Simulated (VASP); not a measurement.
Computed with revTPSS meta-GGA, VASP's PBE PAW potentials (set 64) (plane waves; VASP 6.6.1).

VASP ran on this input.

File POSCAR:
```
SnTe
1
    0.0000000000     3.1600000000     3.1600000000
    3.1600000000     0.0000000000     3.1600000000
    3.1600000000     3.1600000000     0.0000000000
Sn Te
1 1
Direct
  0.0000000000   0.0000000000   0.0000000000
  0.5000000000   0.5000000000   0.5000000000
```

KPOINTS:
```
Automatic mesh
0
Gamma
7 7 7
0 0 0
```

INCAR:
```
# general
SYSTEM  = SnTe
PREC    = Accurate
ENCUT   = 520
LREAL   = F
LASPH   = T

# electronic loop
EDIFF   = 1E-7
NELM    = 100
ALGO    = Normal
LMAXMIX = 4
LMIXTAU = T

# smearing
ISMEAR  = 0
SIGMA   = 0.05

# functional
METAGGA = RTPSS

# ions
ISIF    = 2

# output
LWAVE   = F
LCHARG  = F
```

POTCAR, in this order: Sn_d Te (PBE.64 set). Program: vasp_std.

The run wrote:

OSZICAR:
```
       N       E                     dE             d eps       ncg     rms          rms(c)
DAV:   1     0.156781563400E+03    0.15678E+03   -0.10043E+04   560   0.167E+03
DAV:   2     0.390313582868E+02   -0.11775E+03   -0.11523E+03   584   0.371E+02
DAV:   3     0.283785760789E+02   -0.10653E+02   -0.10564E+02   740   0.111E+02
DAV:   4     0.281243436599E+02   -0.25423E+00   -0.25415E+00   674   0.180E+01
DAV:   5     0.281174224514E+02   -0.69212E-02   -0.69211E-02   756   0.299E+00    0.732E+00
DAV:   6     0.304442256582E+02    0.23268E+01   -0.10985E+01   634   0.520E+01    0.296E+00
DAV:   7     0.297765101476E+02   -0.66772E+00   -0.11507E+00   560   0.149E+01    0.185E+00
DAV:   8     0.298916435122E+02    0.11513E+00   -0.15726E-01   656   0.391E+00    0.138E+00
DAV:   9     0.298018563194E+02   -0.89787E-01   -0.45142E-01   584   0.102E+01    0.646E-01
DAV:  10     0.298057361640E+02    0.38798E-02   -0.14459E-01   578   0.617E+00    0.648E-01
DAV:  11     0.298053793880E+02   -0.35678E-03   -0.97206E-03   656   0.125E+00    0.275E-01
DAV:  12     0.297986123345E+02   -0.67671E-02   -0.72592E-03   566   0.137E+00    0.970E-02
DAV:  13     0.297983333242E+02   -0.27901E-03   -0.26488E-03   620   0.807E-01    0.741E-02
DAV:  14     0.297981319385E+02   -0.20139E-03   -0.29853E-04   584   0.249E-01    0.470E-02
DAV:  15     0.297981335596E+02    0.16211E-05   -0.27620E-05   656   0.821E-02    0.381E-02
DAV:  16     0.297981282819E+02   -0.52777E-05   -0.17980E-05   566   0.658E-02    0.105E-02
DAV:  17     0.297981307025E+02    0.24206E-05   -0.76041E-06   572   0.502E-02    0.449E-03
DAV:  18     0.297981293072E+02   -0.13952E-05   -0.15791E-06   560   0.189E-02    0.452E-03
DAV:  19     0.297981284827E+02   -0.82452E-06   -0.77328E-07   590   0.132E-02    0.234E-03
DAV:  20     0.297981281081E+02   -0.37464E-06   -0.10194E-07   316   0.398E-03    0.143E-03
DAV:  21     0.297981282676E+02    0.15954E-06   -0.55061E-08   298   0.271E-03    0.440E-04
DAV:  22     0.297981283174E+02    0.49838E-07   -0.59588E-09   286   0.704E-04
   1 F= 0.29798128E+02 E0= 0.29798128E+02  d E =-.203647E-15
```

OUTCAR:
```
------------------------ aborting loop because EDIFF is reached ----------------------------------------
  FORCE on cell =-STRESS in cart. coord.  units (eV):
  Direction    XX          YY          ZZ          XY          YZ          ZX
  --------------------------------------------------------------------------------------
  Total       -0.0123560     -0.0123560     -0.0123560      0.0000000      0.0000000      0.0000000
  in kB       -0.3136880     -0.3136880     -0.3136880      0.0000000      0.0000000      0.0000000
  external PRESSURE =      -0.3136880 kB  Pullay stress =       0.0000000 kB
  volume of cell :       63.11
      direct lattice vectors                 reciprocal lattice vectors
     0.000000000  3.160000000  3.160000000    -0.158227848  0.158227848  0.158227848
     3.160000000  0.000000000  3.160000000     0.158227848 -0.158227848  0.158227848
     3.160000000  3.160000000  0.000000000     0.158227848  0.158227848 -0.158227848
 POSITION                                       TOTAL-FORCE (eV/Angst)
 -----------------------------------------------------------------------------------
      0.00000      0.00000      0.00000        -0.000000     -0.000000     -0.000000
      3.16000      3.16000      3.16000         0.000000      0.000000      0.000000
 -----------------------------------------------------------------------------------
    total drift:                               -0.000000      0.000000      0.000000
  FREE ENERGIE OF THE ION-ELECTRON SYSTEM (eV)
  ---------------------------------------------------
  free  energy   TOTEN  =        29.7981283174 eV

  energy  without entropy=       29.7981283174  energy(sigma->0) =       29.79812832
```
(Selected blocks of OUTCAR.)

File OUTCAR:
```
 val. band max:        6.5129681703   @ k =   0.4286   0.0000   0.0000

 cond. band min:       7.1597525447   @ k =   0.4286   0.0000   0.0000


 Fermi energy:         6.7813138371

 k-point     1 :       0.0000    0.0000    0.0000
  band No.  band energies     occupation
      1     -15.1829      2.00000
      2     -15.1829      2.00000
      3     -15.1670      2.00000
      4     -15.1670      2.00000
      5     -15.1670      2.00000
      6      -6.0956      2.00000
      7       2.1372      2.00000
      8       4.6536      2.00000
      9       4.6536      2.00000
     10       4.6536      2.00000
     11      10.1782      0.00000
     12      10.1782      0.00000
     13      10.1782      0.00000
     14      11.5213      0.00000

 k-point     2 :       0.1429    0.0000    0.0000
  band No.  band energies     occupation
      1     -15.1839      2.00000
      2     -15.1839      2.00000
      3     -15.1668      2.00000
      4     -15.1661      2.00000
      5     -15.1661      2.00000
      6      -5.9230      2.00000
      7       1.2406      2.00000
      8       4.6784      2.00000
      9       4.6784      2.00000
     10       5.2613      2.00000
     11       9.3356      0.00000
     12       9.3490      0.00000
     13       9.3490      0.00000
     14      11.3948      0.00000

 k-point     3 :       0.2857    0.0000    0.0000
  band No.  band energies     occupation
      1     -15.1857      2.00000
      2     -15.1857      2.00000
      3     -15.1660      2.00000
      4     -15.1633      2.00000
      5     -15.1633      2.00000
      6      -5.4503      2.00000
      7      -0.2481      2.00000
      8       4.7752      2.00000
      9       4.7752      2.00000
     10       5.9879      2.00000
     11       8.1086      0.00000
     12       8.1330      0.00000
     13       8.1330      0.00000
     14      12.0565      0.00000

 k-point     4 :       0.4286    0.0000    0.0000
  band No.  band energies     occupation
...
```

Unless said otherwise, spin-orbit coupling is left out, though it shifts the bands of the heavy elements here.

The compound is SnTe in the rock salt structure, which distorts at low temperature. The cell was not relaxed at this level. The 7×7×7 mesh misses the L point, around which SnTe has its narrow gap, so the band edges printed are only those of the mesh and the true gap can be clearly smaller.
